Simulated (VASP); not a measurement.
Method: PBEsol GGA, VASP's PBE PAW potentials (set 64) (plane waves; VASP).

VASP ran on this input.

### KPOINTS
```
Automatic mesh
0
Gamma
9 9 9
0 0 0
```

**POSCAR**
```
CdNi3N
1
    3.8020305150     0.0000000000     0.0000000000
    0.0000000000     3.8020305150     0.0000000000
    0.0000000000     0.0000000000     3.8020305150
Cd Ni N
1 3 1
Direct
  0.0000000000   0.0000000000   0.0000000000
  0.5000000000   0.5000000000   0.0000000000
  0.0000000000   0.5000000000   0.5000000000
  0.5000000000   0.0000000000   0.5000000000
  0.5000000000   0.5000000000   0.5000000000
```

**INCAR**
```
SYSTEM = CdNi3N
PREC = Accurate
ENCUT = 520
EDIFF = 1E-7
NELM = 100
ALGO = Normal
LREAL = .FALSE.
LASPH = .TRUE.
ISMEAR = -5
GGA = PS
LMAXMIX = 4
LWAVE = .FALSE.
LCHARG = .TRUE.
LORBIT = 11
NEDOS = 601
ISIF = 2
LEFG = .TRUE.
```

POTCAR, in this order: Cd Ni N (PBE.64 set). Program: vasp_std.

Output of the run:

### OSZICAR
```
       N       E                     dE             d eps       ncg     rms          rms(c)
DAV:   1     0.399553348686E+03    0.39955E+03   -0.23023E+04  1968   0.224E+03
DAV:   2     0.912049813941E+01   -0.39043E+03   -0.36948E+03  1968   0.453E+02
DAV:   3    -0.316895655892E+02   -0.40810E+02   -0.39058E+02  2260   0.172E+02
DAV:   4    -0.334990816834E+02   -0.18095E+01   -0.17880E+01  2112   0.357E+01
DAV:   5    -0.335438619829E+02   -0.44780E-01   -0.44653E-01  2148   0.532E+00    0.241E+01
DAV:   6    -0.323013420614E+02    0.12425E+01   -0.48870E+01  2732   0.101E+02    0.177E+01
DAV:   7    -0.290408459248E+02    0.32605E+01   -0.16519E+01  2424   0.758E+01    0.915E+00
DAV:   8    -0.290097349246E+02    0.31111E-01   -0.13054E+00  2148   0.108E+01    0.374E+00
DAV:   9    -0.289664363232E+02    0.43299E-01   -0.75251E-02  2864   0.409E+00    0.602E-01
DAV:  10    -0.289670429843E+02   -0.60666E-03   -0.16513E-02  2016   0.106E+00    0.233E-01
DAV:  11    -0.289669485860E+02    0.94398E-04   -0.51055E-04  2780   0.212E-01    0.172E-01
DAV:  12    -0.289669708882E+02   -0.22302E-04   -0.28698E-04  2860   0.146E-01    0.576E-02
DAV:  13    -0.289669559140E+02    0.14974E-04   -0.29574E-05  3204   0.590E-02    0.150E-02
DAV:  14    -0.289669516681E+02    0.42459E-05   -0.89800E-06  2640   0.232E-02    0.275E-03
DAV:  15    -0.289669502129E+02    0.14552E-05   -0.55541E-07  1876   0.122E-02    0.597E-04
DAV:  16    -0.289669499718E+02    0.24108E-06   -0.41335E-08  1028   0.243E-03    0.290E-04
DAV:  17    -0.289669500096E+02   -0.37800E-07   -0.72169E-09   996   0.116E-03
   1 F= -.28966950E+02 E0= -.28966950E+02  d E =0.000000E+00
```

### OUTCAR
```
------------------------ aborting loop because EDIFF is reached ----------------------------------------
  FORCE on cell =-STRESS in cart. coord.  units (eV):
  Direction    XX          YY          ZZ          XY          YZ          ZX
  --------------------------------------------------------------------------------------
  Total       -0.0080474     -0.0080474     -0.0080474     -0.0000000     -0.0000000     -0.0000000
  in kB       -0.2345954     -0.2345954     -0.2345954     -0.0000000     -0.0000000     -0.0000000
  external PRESSURE =      -0.2345954 kB  Pullay stress =       0.0000000 kB
  volume of cell :       54.96
      direct lattice vectors                 reciprocal lattice vectors
     3.802030515  0.000000000  0.000000000     0.263017352  0.000000000  0.000000000
     0.000000000  3.802030515  0.000000000     0.000000000  0.263017352  0.000000000
     0.000000000  0.000000000  3.802030515     0.000000000  0.000000000  0.263017352
  FREE ENERGIE OF THE ION-ELECTRON SYSTEM (eV)
  ---------------------------------------------------
  free  energy   TOTEN  =       -28.9669500096 eV

  energy  without entropy=      -28.9669500096  energy(sigma->0) =      -28.96695001

 total charge

# of ion       s       p       d       tot
------------------------------------------
    1        0.520   0.449   9.495  10.463
    2        0.425   0.543   8.489   9.457
    3        0.425   0.543   8.489   9.457
    4        0.425   0.543   8.489   9.457
    5        1.222   2.461   0.000   3.683
--------------------------------------------------
tot          3.016   4.540  34.962  42.518
```
(Selected blocks of OUTCAR.)

### OUTCAR
```
 val. band max:        7.9630536005   @ k =   0.3333   0.3333   0.3333

 cond. band min:       7.8130774880   @ k =   0.4444   0.4444   0.3333


 Fermi energy:         7.8537037287

 k-point     1 :       0.0000    0.0000    0.0000
  band No.  band energies     occupation
      1      -9.3094      2.00000
      2      -1.2235      2.00000
      3      -1.2235      2.00000
      4      -0.9146      2.00000
      5      -0.9146      2.00000
      6      -0.9146      2.00000
      7       0.0830      2.00000
      8       2.7112      2.00000
      9       2.7112      2.00000
     10       2.7112      2.00000
     11       4.7592      2.00000
     12       4.7592      2.00000
     13       4.7592      2.00000
     14       5.5043      2.00000
     15       5.5043      2.00000
     16       6.2426      2.00000
     17       6.2426      2.00000
     18       6.7745      2.00000
     19       6.7745      2.00000
     20       6.7745      2.00000
     21       7.2099      2.00000
     22       7.2099      2.00000
     23       7.2099      2.00000
     24       7.4437      2.00000
     25       9.2655      0.00000
     26      11.7458      0.00000
     27      11.7458      0.00000
     28      11.7458      0.00000

 k-point     2 :       0.1111    0.0000    0.0000
  band No.  band energies     occupation
      1      -9.2581      2.00000
      2      -1.2084      2.00000
      3      -1.1896      2.00000
      4      -0.9223      2.00000
      5      -0.9223      2.00000
      6      -0.9085      2.00000
      7       0.1203      2.00000
      8       2.4338      2.00000
      9       2.6757      2.00000
     10       2.6757      2.00000
     11       4.7572      2.00000
     12       4.8122      2.00000
     13       4.8122      2.00000
     14       5.4267      2.00000
     15       5.5515      2.00000
     16       6.2393      2.00000
     17       6.3297      2.00000
     18       6.7160      2.00000
     19       6.7160      2.00000
     20       6.7630      2.00000
...
```

For a metal the tetrahedron method with Blöchl corrections gives inexact stress and forces.

The structure comes from a computed database's CdNi3N entry (Pm-3m); how it stands against other phases isn't given here. It was relaxed first. The run is not spin-polarised, so no magnetic state was tried. The electron count is odd and the run is not spin-polarised, which forces a metal.
